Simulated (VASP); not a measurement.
VASP runs on HgS (zinc blende) share one base input (PBE GGA, plane waves, VASP's PBE PAW potentials (set 64)) and change the settings named in each case.

INCAR:
```
ALGO = Normal
EDIFF = 1E-6
ENCUT = 400
GGA = PE
ISIF = 2
ISMEAR = 0
LASPH = .TRUE.
LCHARG = .FALSE.
LMAXMIX = 6
LREAL = .FALSE.
LWAVE = .FALSE.
NELM = 100
PREC = Accurate
SIGMA = 0.05
SYSTEM = HgS
```

POSCAR:
```
HgS
1
    0.0000000000     2.9835000000     2.9835000000
    2.9835000000     0.0000000000     2.9835000000
    2.9835000000     2.9835000000     0.0000000000
Hg S
1 1
Direct
  0.0000000000   0.0000000000   0.0000000000
  0.2500000000   0.2500000000   0.2500000000
```

**KPOINTS**
```
Automatic mesh
0
Gamma
7 7 7
0 0 0
```

POTCAR, in this order: Hg S (PBE.64 set). Program: vasp_std.

**Question.** The input is changed, and against the base run the energy per atom (σ→0) hardly moves; the pressure decreases by 0.11 GPa. What was changed between the two runs?
(A) ISMEAR = 1, SIGMA = 0.5
(B) ISMEAR = -5, SIGMA removed
(C) SIGMA = 0.02
(D) ISMEAR = 1, SIGMA = 0.2

**Answer.** D, ISMEAR = 1, SIGMA = 0.2

The compound is HgS in the zinc blende structure, metacinnabar; cinnabar is the stable form. The cell was not relaxed at this level.
